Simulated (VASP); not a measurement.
OSZICAR of a VASP run on Cr:

File OSZICAR:
```
       N       E                     dE             d eps       ncg     rms           ort
SDA:   1    -0.555435872484E+01   -0.55544E+01    0.00000E+00    13   0.220E-02   0.000E+00
CGA:   2    -0.555476907777E+01   -0.41035E-03   -0.40981E-03    13   0.126E-02  -0.393E-04
CGA:   3    -0.555494261934E+01   -0.17354E-03   -0.17398E-03    13   0.315E-03   0.815E-05
CGA:   4    -0.555498780469E+01   -0.45185E-04   -0.45653E-04    13   0.872E-04   0.966E-05
CGA:   5    -0.555500508765E+01   -0.17283E-04   -0.17271E-04    13   0.289E-04   0.273E-05
CGA:   6    -0.555500980461E+01   -0.47170E-05   -0.47815E-05    13   0.613E-05   0.233E-05
CGA:   7    -0.555501099435E+01   -0.11897E-05   -0.11946E-05    13   0.204E-05   0.941E-06
CGA:   8    -0.555501157737E+01   -0.58302E-06   -0.56980E-06    13   0.101E-05   0.233E-06
   1 F= -.55550116E+01 E0= -.55550116E+01  d E =-.287840E-44  mag=     6.0000
```

Task: Which electronic solver shows in the log?

Result: It is steepest descent (the opening step of the all-band solvers) and then all-band conjugate gradients (ALGO = All or Conjugate). The INCAR had ALGO = All.

Task: How was spin treated?

Result: Collinear spin (ISPIN = 2): the summary line carries one mag value, 6.00 μB in the cell.

Task: Can the final energy be trusted as converged?

Result: The run converged. It stopped with EDIFF = 1E-6, NELM = 200 (revPBE GGA, plane waves, VASP's PBE PAW potentials (set 64)).

The cell is a free atom in a box. The total moment is imposed (NUPDOWN = 6) and matches chromium's septet ground state, 3d⁵4s¹.
